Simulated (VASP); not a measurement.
Level of theory: exact exchange on PBE orbitals, VASP's PBE PAW potentials (set 64) (plane waves; VASP).

The input files of a VASP run:

INCAR:
```
# general
SYSTEM    =  GaP
PREC      =  Normal
ENCUT     =  500
LREAL     =  F
LASPH     =  T
ISYM      =  3

# electronic loop
EDIFF     =  1E-8   # SCF stop (eV)
NELM      =  1   # most electronic steps
ALGO      =  Eigenval

# smearing
ISMEAR    =  0   # Gaussian
SIGMA     =  0.01

# functional
GGA       =  PE
AGGAC     =  0.0
ALDAC     =  0.0
LHFCALC   =  T
AEXX      =  1.0
PRECFOCK  =  Normal

# output
LWAVE     =  F
LCHARG    =  F
```

KPOINTS:
```
Automatic mesh
0
Gamma
4 4 4
0 0 0
```

### POSCAR
```
GaP
1
    0.0000000000     2.6503050000     2.6503050000
    2.6503050000     0.0000000000     2.6503050000
    2.6503050000     2.6503050000     0.0000000000
Ga P
1 1
Direct
  0.0000000000   0.0000000000   0.0000000000
  0.2500000000   0.2500000000   0.2500000000
```

POTCAR, in this order: Ga_d_GW P_GW (PBE.64 set). Program: vasp_std. Read from the step before: WAVECAR.

What VASP printed:

File OSZICAR:
```
       N       E                     dE             d eps       ncg     rms          rms(c)
EIG:   1    -0.160487315516E+02   -0.16049E+02    0.00000E+00     0   0.000E+00
   1 F= -.16048732E+02 E0= -.16048732E+02  d E =-.335673E-26
```

File OUTCAR:
```
------------------------ aborting loop because EDIFF is reached ----------------------------------------
  volume of cell :       37.23
      direct lattice vectors                 reciprocal lattice vectors
     0.000000000  2.650305000  2.650305000    -0.188657532  0.188657532  0.188657532
     2.650305000  0.000000000  2.650305000     0.188657532 -0.188657532  0.188657532
     2.650305000  2.650305000  0.000000000     0.188657532  0.188657532 -0.188657532
  FREE ENERGIE OF THE ION-ELECTRON SYSTEM (eV)
  ---------------------------------------------------
  free  energy   TOTEN  =       -16.0487315516 eV

  energy  without entropy=      -16.0487315516  energy(sigma->0) =      -16.04873155

  exchange ACFDT corr.  =         0.00000000  see jH, gK, PRB 81, 115126
```
(Selected blocks of OUTCAR.)

The energy is the Hartree–Fock expression evaluated once on fixed PBE orbitals; it holds no correlation energy.

The compound is GaP in the zinc blende structure. This cell is one point of a volume scan, at 0.92 of the reference volume. The k-mesh is coarse (spacing up to 0.51 per Å, 2π included), so the numbers may not be converged in it.
